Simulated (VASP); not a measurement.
# A VASP study of NbB2 (PBEsol): structure first, properties next, part 2 of 4

How well does PBEsol reproduce what experiment finds for NbB2? The cell is relaxed first, and properties follow on it. The start is a cell from a database of measured crystal structures.

VASP 6.6.1; PBEsol; plane waves and PAW (Nb_sv, B).

Still holding for the runs below: This run has no spin polarisation. Its electron count is odd, so without a moment it is a metal by construction. The k-mesh is coarse for a metal.

So far. Step 2 (Full relaxation (PBEsol)): It ends with forces that vanish by symmetry and a pressure of -0.04 GPa. The volume lies +0.1 % from that of the database's start. The relaxed cell has a = 3.087, c = 3.306 Å (conventional setting).

The database entry behind the starting cell differs from later determinations by our own check (an axis about 1.2 % long against later determinations), so it need not match the best structure at ambient conditions.

### 3. Single point with fields (PBEsol)

A single point on the relaxed cell gives a clean self-consistent state, with density, ELF and potential written out.

The input, INCAR:

```
SYSTEM = NbB2
PREC = Accurate
ENCUT = 420
EDIFF = 1E-06
NELM = 100
ISMEAR = 0
SIGMA = 0.05
LREAL = .FALSE.
ALGO = Normal
GGA = PS
NBANDS = 15
LORBIT = 11
LWAVE = .FALSE.
LCHARG = .TRUE.
ISIF = 2
LELF = .TRUE.
LVHAR = .TRUE.
```

The input, POSCAR:

```
NbB2
1.0
    3.0873590355      0.0000000000      0.0000000000
   -1.5436795177      2.6737313554      0.0000000000
    0.0000000000      0.0000000000      3.3061523506
Nb B
1 2
Direct
    0.0000000000      0.0000000000      0.0000000000
    0.3333333333      0.6666666667      0.5000000000
    0.6666666667      0.3333333333      0.5000000000
```

The input, KPOINTS:

```
Automatic mesh
0
Gamma
7 7 6
0 0 0
```

PAW data sets: Nb_sv and B (PBE family, release 64).

Launch:

```console
> mpirun -np 2 vasp_std
```

The program printed:

```text
[banner, memory and clock lines left out]
running    2 mpi-ranks, on    1 nodes
 distrk:  each k-point on    2 cores,    1 groups
 distr:  one band on    1 cores,    2 groups

 POSCAR found type information on POSCAR NbB
 POSCAR found :  2 types and       3 ions
 [... a notice as in an earlier step ...]

 LDA part: xc-table for (Slater+PW92), standard interpolation
|                                                                             |
|           W    W    AA    RRRRR   N    N  II  N    N   GGGG   !!!           |
|           W    W   A  A   R    R  NN   N  II  NN   N  G    G  !!!           |
|           W    W  A    A  R    R  N N  N  II  N N  N  G       !!!           |
|           W WW W  AAAAAA  RRRRR   N  N N  II  N  N N  G  GGG   !            |
|           WW  WW  A    A  R   R   N   NN  II  N   NN  G    G                |
|           W    W  A    A  R    R  N    N  II  N    N   GGGG   !!!           |
|                                                                             |
|     The number of bands has been changed from the values supplied in        |
|     The orbitals not found in the WAVECAR file will be initialized with     |
|     random numbers, which is usually adequate. For correlated               |
|     calculations, however, you should redo the groundstate calculation.     |
|     I found NBANDS = 15. Now, NBANDS = 16.                                  |
|                                                                             |

 POSCAR, INCAR and KPOINTS ok, starting setup
 FFT: planning ... GRIDC
 FFT: planning ... GRID_SOFT
 FFT: planning ... GRID
 WAVECAR not read
 entering main loop
       N       E                     dE             d eps       ncg     rms          rms(c)
DAV:   1     0.110888504219E+03    0.11089E+03   -0.87865E+03  1032   0.100E+03
DAV:   2    -0.262362333620E+02   -0.13712E+03   -0.13315E+03  1312   0.345E+02
DAV:   3    -0.304870845363E+02   -0.42509E+01   -0.41930E+01  1528   0.534E+01
DAV:   4    -0.306472529867E+02   -0.16017E+00   -0.16007E+00  1328   0.978E+00
DAV:   5    -0.306504848826E+02   -0.32319E-02   -0.32316E-02  1640   0.122E+00    0.123E+01
DAV:   6    -0.273619836553E+02    0.32885E+01   -0.12117E+01  1592   0.254E+01    0.305E+00
DAV:   7    -0.273861833493E+02   -0.24200E-01   -0.48443E-01  1256   0.539E+00    0.207E+00
DAV:   8    -0.273845232664E+02    0.16601E-02   -0.50815E-02  1680   0.197E+00    0.273E-01
DAV:   9    -0.273837097764E+02    0.81349E-03   -0.72714E-03  1488   0.706E-01    0.130E-01
DAV:  10    -0.273836292899E+02    0.80487E-04   -0.54528E-04  1384   0.209E-01    0.443E-02
DAV:  11    -0.273836318861E+02   -0.25962E-05   -0.29963E-05  1448   0.542E-02    0.178E-02
DAV:  12    -0.273836289909E+02    0.28952E-05   -0.12996E-05  1456   0.288E-02    0.190E-03
DAV:  13    -0.273836289734E+02    0.17525E-07   -0.61083E-07   744   0.721E-03
   1 F= -.27383629E+02 E0= -.27382512E+02  d E =-.223421E-02
```

Wall time 8 s (2 MPI ranks of AMD EPYC 7R43, shared host); peak memory 0.18 GiB.

From OUTCAR (step 3):

```text
  LATTYP: Found a hexagonal cell.
 ALAT       =     3.0873590355
 C/A-ratio  =     1.0708674672

The static configuration has the point symmetry D_6h.

 Found     32 irreducible k-points:

   k-points           NKPTS =     32   k-points in BZ     NKDIM =     32   number of bands    NBANDS=     16

   NELECT =      19.0000    total number of electrons

 E-fermi :  12.8176

 k-point     1 :       0.0000    0.0000    0.0000
  band No.  band energies     occupation
    ...
      5      -1.7225      2.00000
      6       8.2708      2.00000
      7       8.2774      2.00000
      8       8.2774      2.00000
      9       9.4535      2.00000
     10      13.9192      0.00000
     11      13.9192      0.00000
     12      15.8070      0.00000
     13      15.8070      0.00000
     14      16.9582      0.00000
    ...

 k-point     2 :       0.1429    0.0000    0.0000
  band No.  band energies     occupation
    ...
      5      -1.3053      2.00000
      6       7.3195      2.00000
      7       8.3864      2.00000
      8       8.5601      2.00000
      9       8.8473      2.00000
     10      13.7184      0.00000
     11      14.1876      0.00000
     12      14.6919      0.00000
     13      14.7842      0.00000
     14      18.1693      0.00000
    ...

  Total        0.0030176      0.0030176     -0.0254442      0.0000000     -0.0000000      0.0000000
  in kB        0.1771512      0.1771512     -1.4937279      0.0000000     -0.0000000      0.0000000
  external PRESSURE =      -0.3798085 kB  Pullay stress =       0.0000000 kB

  energy-cutoff  :      420.00
  volume of cell :       27.29
      direct lattice vectors                 reciprocal lattice vectors
     3.087359036  0.000000000  0.000000000     0.323901428  0.187004577  0.000000000
    -1.543679518  2.673731355  0.000000000     0.000000000  0.374009153  0.000000000
     0.000000000  0.000000000  3.306152351     0.000000000  0.000000000  0.302466400

 POSITION                                       TOTAL-FORCE (eV/Angst)
 -----------------------------------------------------------------------------------
      0.00000      0.00000      0.00000        -0.000000     -0.000000     -0.000000
     -0.00000      1.78249      1.65308        -0.000000      0.000000     -0.000000
      1.54368      0.89124      1.65308         0.000000     -0.000000      0.000000
 -----------------------------------------------------------------------------------
    total drift:                               -0.000000      0.000000      0.000000

  FREE ENERGIE OF THE ION-ELECTRON SYSTEM (eV)
  ---------------------------------------------------
  free  energy   TOTEN  =       -27.3836289734 eV

  energy  without entropy=      -27.3813947666  energy(sigma->0) =      -27.38251187

[... 5 parts as in an earlier step ...]

[... 6 further parts left out ...]
```

Numbers from this step:

* SCF cycles: 13
* bands: 16
* pressure: -0.03798 GPa

Valence electrons inside each PAW sphere by angular momentum. Sphere charges, by row:

```csv
atom,s (e),p (e),d (e),tot (e)
Nb1,2.152,6.057,2.585,10.79
B2,0.666,1.305,0,1.972
B3,0.666,1.305,0,1.972
```

Valence density in the ab plane at fractional z = 0.500, with atoms of B within 0.2 Å of it. It is the smooth field of the valence electrons, not physical close to the nuclei.

Ten even steps from '0' (0.20 e/Å³) to '9' (0.80 e/Å³):
```
0012357997532100
0113579997531100
1235788887532111
2357865687532212
4578633687543333
6798535897655555
8998668998777777
9998889999988899
8777777899866899
6555556798535897
4333345786336875
2212235786568753
1111235788887532
0001135799975311
0001235799753210
0001246898642100
```
Columns run along a (3.1 Å), rows up along b (3.1 Å). Atoms in or near the plane, at fractional coordinates: B at (0.33, 0.67), B at (0.67, 0.33).

ELF in the ab plane at fractional z = 0.500, with atoms of B within 0.2 Å of it. It is the smooth field of the valence electrons, not physical close to the nuclei.

Values, 16 rows by 16 columns:
```
0.19 0.23 0.31 0.43 0.57 0.69 0.76 0.80 0.80 0.76 0.69 0.57 0.43 0.31 0.23 0.19
0.25 0.31 0.41 0.52 0.60 0.64 0.65 0.65 0.65 0.64 0.60 0.52 0.41 0.31 0.25 0.23
0.35 0.43 0.52 0.56 0.52 0.42 0.33 0.33 0.42 0.52 0.56 0.52 0.43 0.35 0.31 0.31
0.50 0.57 0.60 0.52 0.31 0.11 0.05 0.11 0.31 0.52 0.60 0.57 0.50 0.43 0.41 0.43
0.65 0.69 0.64 0.42 0.11 0.01 0.01 0.11 0.42 0.64 0.69 0.65 0.57 0.52 0.52 0.57
0.76 0.76 0.65 0.33 0.05 0.01 0.05 0.33 0.65 0.76 0.76 0.69 0.60 0.56 0.60 0.69
0.82 0.80 0.65 0.33 0.11 0.11 0.33 0.65 0.80 0.82 0.76 0.64 0.52 0.52 0.64 0.76
0.84 0.80 0.65 0.42 0.31 0.42 0.65 0.80 0.84 0.80 0.65 0.42 0.31 0.42 0.65 0.80
0.82 0.76 0.64 0.52 0.52 0.64 0.76 0.82 0.80 0.65 0.33 0.11 0.11 0.33 0.65 0.80
0.76 0.69 0.60 0.56 0.60 0.69 0.76 0.76 0.65 0.33 0.05 0.01 0.05 0.33 0.65 0.76
0.65 0.57 0.52 0.52 0.57 0.65 0.69 0.64 0.42 0.11 0.01 0.01 0.11 0.42 0.64 0.69
0.50 0.43 0.41 0.43 0.50 0.57 0.60 0.52 0.31 0.11 0.05 0.11 0.31 0.52 0.60 0.57
0.35 0.31 0.31 0.35 0.43 0.52 0.56 0.52 0.42 0.33 0.33 0.42 0.52 0.56 0.52 0.43
0.25 0.23 0.25 0.31 0.41 0.52 0.60 0.64 0.65 0.65 0.65 0.64 0.60 0.52 0.41 0.31
0.19 0.19 0.23 0.31 0.43 0.57 0.69 0.76 0.80 0.80 0.76 0.69 0.57 0.43 0.31 0.23
0.18 0.19 0.25 0.35 0.50 0.65 0.76 0.82 0.84 0.82 0.76 0.65 0.50 0.35 0.25 0.19
```
Columns run along a (3.1 Å), rows up along b (3.1 Å). Atoms in or near the plane, at fractional coordinates: B at (0.33, 0.67), B at (0.67, 0.33).

Electrostatic potential energy in the ab plane at fractional z = 0.500, with atoms of B within 0.2 Å of it. With pseudopotentials it is smooth inside the atoms' cores, unlike the true potential.

Ten even steps from '_' (-33 eV) to '@' (-1 eV):
```
@@@@@@@@@@%%##****##%%@@@@@@@@@@
@@@@@@@@%%==......==%%@@@@@@@@@@
@@@@@@##--________::##@@@@@@@@@@
@@@@%%--__==%%==__::%%@@@@@@@@@@
@@%%==__==@@@@==__==%%@@@@@@@@@@
%%##..__%%@@%%__::##%%%%%%##%%%%
%%**..__====__..**%%##==::::==##
%%**..______::**%%**::______..**
%%##==::::==##%%**..__====__..**
%%%%%%##%%%%%%##::__%%@@%%__..##
@@@@@@@@@@@@%%==__==@@@@==__==%%
@@@@@@@@@@@@%%::__==%%==__--%%@@
@@@@@@@@@@@@##::________--##@@@@
@@@@@@@@@@@@%%==......==%%@@@@@@
@@@@@@@@@@@@%%##****##%%@@@@@@@@
@@@@@@@@@@@@%%%%%%%%%%@@@@@@@@@@
```
Columns run along a (3.1 Å; values clipped at the 3rd and 97th percentile), rows up along b (3.1 Å). Atoms in or near the plane, at fractional coordinates: B at (0.33, 0.67), B at (0.67, 0.33).

In this run the pressure is -0.04 GPa, small enough to go on.

### 4. Bands along the symmetry lines (PBEsol)

The mesh alone shows little of the dispersion and can miss band extrema, so KPOINTS_OPT adds a path through the symmetry points after the self-consistent cycle.

The input, INCAR:

```
SYSTEM = NbB2
PREC = Accurate
ENCUT = 420
EDIFF = 1E-06
NELM = 100
ISMEAR = 0
SIGMA = 0.05
LREAL = .FALSE.
ALGO = Normal
GGA = PS
NBANDS = 22
LORBIT = 11
LWAVE = .FALSE.
LCHARG = .FALSE.
KPAR = 2
```

POSCAR is that of step 3.

KPOINTS is that of step 3.

The input, KPOINTS_OPT:

```
Line mode
16
Line-mode
Reciprocal
  0.00000000   0.00000000   0.00000000 GAMMA
  0.50000000   0.00000000   0.00000000 M

  0.50000000   0.00000000   0.00000000 M
  0.33333333   0.33333333   0.00000000 K

  0.33333333   0.33333333   0.00000000 K
  0.00000000   0.00000000   0.00000000 GAMMA

  0.00000000   0.00000000   0.00000000 GAMMA
  0.00000000   0.00000000   0.50000000 A

  0.00000000   0.00000000   0.50000000 A
  0.50000000   0.00000000   0.50000000 L

  0.50000000   0.00000000   0.50000000 L
  0.33333333   0.33333333   0.50000000 H

  0.33333333   0.33333333   0.50000000 H
  0.00000000   0.00000000   0.50000000 A

  0.50000000   0.00000000   0.50000000 L
  0.50000000   0.00000000   0.00000000 M

  0.33333333   0.33333333   0.00000000 K
  0.33333333   0.33333333   0.50000000 H
```

Launch:

```console
> mpirun -np 2 vasp_std
```

The program printed:

```text
[banner, memory and clock lines left out]
running    2 mpi-ranks, on    1 nodes
 distrk:  each k-point on    1 cores,    2 groups
 distr:  one band on    1 cores,    1 groups

 POSCAR found type information on POSCAR NbB
 POSCAR found :  2 types and       3 ions
 [... a notice as in an earlier step ...]

 LDA part: xc-table for (Slater+PW92), standard interpolation
 POSCAR, INCAR and KPOINTS ok, starting setup
 FFT: planning ... GRIDC
 FFT: planning ... GRID_SOFT
 FFT: planning ... GRID
 WAVECAR not read
 entering main loop
       N       E                     dE             d eps       ncg     rms          rms(c)
DAV:   1     0.113330339654E+03    0.11333E+03   -0.82409E+03  1424   0.724E+02
DAV:   2    -0.263837701860E+02   -0.13971E+03   -0.13393E+03  1636   0.269E+02
DAV:   3    -0.305300972757E+02   -0.41463E+01   -0.40810E+01  1968   0.422E+01
DAV:   4    -0.306484275892E+02   -0.11833E+00   -0.11810E+00  1864   0.584E+00
DAV:   5    -0.306505199155E+02   -0.20923E-02   -0.20922E-02  1968   0.769E-01    0.123E+01
DAV:   6    -0.273811007390E+02    0.32694E+01   -0.80101E+00  2036   0.185E+01    0.307E+00
DAV:   7    -0.273883498559E+02   -0.72491E-02   -0.27937E-01  1670   0.371E+00    0.213E+00
DAV:   8    -0.273841198870E+02    0.42300E-02   -0.30463E-02  2364   0.117E+00    0.159E-01
DAV:   9    -0.273836523211E+02    0.46757E-03   -0.17569E-03  1712   0.288E-01    0.916E-02
DAV:  10    -0.273836357037E+02    0.16617E-04   -0.22209E-04  1762   0.112E-01    0.228E-02
DAV:  11    -0.273836297867E+02    0.59170E-05   -0.14809E-05  1998   0.364E-02    0.132E-02
DAV:  12    -0.273836289787E+02    0.80799E-06   -0.90479E-07  1354   0.647E-03
   1 F= -.27383629E+02 E0= -.27382512E+02  d E =-.223335E-02
 Start KPOINTS_OPT (optional k-point list driver)
k-point batch [1-32\144]
       N       E                     dE             ncg
DAV:   1     0.422201040798E+03   -0.14956E+05     1424
DAV:   2    -0.417238292375E+04   -0.45946E+04     1616
DAV:   3    -0.430498247774E+04   -0.13260E+03     1990
DAV:   4    -0.430809604555E+04   -0.31136E+01     1796
DAV:   5    -0.430817047816E+04   -0.74433E-01     1920
DAV:   6    -0.430817140460E+04   -0.92644E-03     1818
DAV:   7    -0.430817144496E+04   -0.40359E-04     1686
DAV:   8    -0.430817144518E+04   -0.22200E-06     1206
[...]
k-point batch [129-144\144]
       N       E                     dE             ncg
DAV:   1     0.113094007274E+05   -0.11949E+05      712
DAV:   2     0.911054691519E+04   -0.21989E+04      842
DAV:   3     0.905114731283E+04   -0.59400E+02     1006
DAV:   4     0.905013536633E+04   -0.10119E+01      942
DAV:   5     0.905009754051E+04   -0.37826E-01     1016
DAV:   6     0.905009716478E+04   -0.37573E-03      930
DAV:   7     0.905009716058E+04   -0.41973E-05      848
DAV:   8     0.905009716051E+04   -0.76081E-07      748
```

Wall time 28 s (2 MPI ranks); peak memory 0.23 GiB.

OUTCAR, selected parts (step 4):

```text
The static configuration has the point symmetry D_6h.

 Found     32 irreducible k-points:

   k-points           NKPTS =     32   k-points in BZ     NKDIM =     32   number of bands    NBANDS=     22

   NELECT =      19.0000    total number of electrons

 E-fermi :  12.8177

 k-point     1 :       0.0000    0.0000    0.0000
  band No.  band energies     occupation
    ...
      5      -1.7226      2.00000
      6       8.2710      2.00000
      7       8.2774      2.00000
      8       8.2774      2.00000
      9       9.4535      2.00000
     10      13.9193      0.00000
     11      13.9193      0.00000
     12      15.8070      0.00000
     13      15.8070      0.00000
     14      16.9581      0.00000
    ...

 k-point     2 :       0.1429    0.0000    0.0000
  band No.  band energies     occupation
    ...
      5      -1.3054      2.00000
      6       7.3194      2.00000
      7       8.3864      2.00000
      8       8.5602      2.00000
      9       8.8473      2.00000
     10      13.7186      0.00000
     11      14.1876      0.00000
     12      14.6919      0.00000
     13      14.7843      0.00000
     14      18.1693      0.00000
    ...

  Total       -0.0007154     -0.0007154     -0.0281402     -0.0000000     -0.0000000     -0.0000000
  in kB       -0.0419968     -0.0419968     -1.6520007     -0.0000000     -0.0000000     -0.0000000
  external PRESSURE =      -0.5786647 kB  Pullay stress =       0.0000000 kB

 POSITION                                       TOTAL-FORCE (eV/Angst)
 -----------------------------------------------------------------------------------
      0.00000      0.00000      0.00000         0.000000      0.000000     -0.000000
     -0.00000      1.78249      1.65308         0.000000     -0.000000     -0.000000
      1.54368      0.89124      1.65308        -0.000000      0.000000      0.000000
 -----------------------------------------------------------------------------------
    total drift:                               -0.000000      0.000000      0.000000

  FREE ENERGIE OF THE ION-ELECTRON SYSTEM (eV)
  ---------------------------------------------------
  free  energy   TOTEN  =       -27.3836289787 eV

  energy  without entropy=      -27.3813956240  energy(sigma->0) =      -27.38251230

[... 8 parts as in an earlier step ...]

[... 5 further parts left out ...]
```

Spin-orbit coupling is off here; it would split degenerate levels.

This step gave:

```
SCF cycles : 12
bands      : 22
pressure   : -0.05787 GPa
```

Electronic bands along the path, in eV, zero at the Fermi level; # counts the bands kept:

```csv
point,#1,#2,#3,#4,#5,#6,#7,#8
Γ,-4.55,-4.54,-4.54,-3.36,1.10,1.10,2.99,2.99
0.47 of the way,-6.65,-4.57,-4.35,-4.07,0.64,0.73,1.59,2.49
M,-9.99,-5.47,-4.71,-4.45,0.15,1.55,2.44,3.06
0.47 of the way,-9.85,-6.62,-5.15,-2.59,-1.95,1.29,2.43,4.19
K,-9.33,-8.76,-4.02,-4.02,-0.16,-0.16,0.93,7.24
0.53 of the way,-6.90,-5.25,-4.71,-3.30,-0.20,0.15,2.03,3.79
Γ,-4.55,-4.54,-4.54,-3.36,1.10,1.10,2.99,2.99
0.47 of the way,-6.65,-3.93,-3.93,-1.55,-0.77,-0.77,1.36,1.36
A,-8.86,-2.15,-2.15,-1.96,-1.96,-1.38,-1.38,0.46
0.53 of the way,-7.07,-6.52,-5.49,-3.64,0.44,1.23,1.48,2.78
L,-8.38,-6.49,-6.08,-3.61,2.00,2.82,3.43,4.95
0.53 of the way,-9.21,-6.40,-5.41,-4.01,2.05,3.54,3.90,4.94
H,-10.40,-6.39,-4.55,-4.55,2.09,4.54,4.54,4.96
0.47 of the way,-7.25,-6.50,-5.75,-4.06,0.89,1.63,2.14,3.42
A,-8.86,-2.15,-2.15,-1.96,-1.96,-1.38,-1.38,0.46
jump to L,-8.38,-6.49,-6.08,-3.61,2.00,2.82,3.43,4.95
0.47 of the way,-9.73,-5.77,-4.93,-4.32,0.33,2.64,2.64,4.42
M,-9.99,-5.47,-4.71,-4.45,0.15,1.55,2.44,3.06
jump to K,-9.33,-8.76,-4.02,-4.02,-0.16,-0.16,0.93,7.24
0.47 of the way,-9.84,-7.81,-4.38,-4.38,1.40,1.73,1.73,6.22
H,-10.40,-6.39,-4.55,-4.55,2.09,4.54,4.54,4.96
```

Of the projections kept (Nb, B), the largest for each band there; the rest of the weight can lie on other orbitals:

```csv
point,#1,#2,#3,#4,#5,#6,#7,#8
Γ,Nb 0.99,B 0.54,B 0.54,B 0.86,Nb 1.00,Nb 1.00,Nb 0.58,Nb 0.58
M,B 0.89,Nb 0.60,Nb 0.89,B 0.95,Nb 1.00,B 0.94,Nb 0.97,Nb 0.85
K,B 0.84,B 0.69,Nb 0.64,Nb 0.64,Nb 0.79,Nb 0.79,Nb 0.84,Nb 0.56
Γ,Nb 0.99,B 0.54,B 0.54,B 0.86,Nb 1.00,Nb 1.00,Nb 0.58,Nb 0.58
A,B 0.53,B 1.00,B 1.00,Nb 0.82,Nb 0.82,Nb 1.00,Nb 1.00,Nb 0.89
L,B 0.90,B 0.65,Nb 0.73,B 0.71,Nb 0.97,Nb 1.00,B 0.88,Nb 0.71
```

There is no gap at this level.

[end of part 2 of 4]

[Lines on the potential files, build, host, timing and source positions are cut from VASP's logs without a mark.]

[Logs are printed without paths, hosts, clocks, repeated set-up lines and the standing remarks that a program may print on its own settings, such as how far it seeks lower states.]

[Hosts, paths, dates, database ids (printed as entryN), source tags and the programs' standing remarks are cut or masked in the printed files.]

[A measured line is paired with the nearest computed mode of its activity, which favours agreement.]

[In band tables of VASP the shares of atoms and orbitals are scaled to a sum of 1 inside the atoms' spheres.]
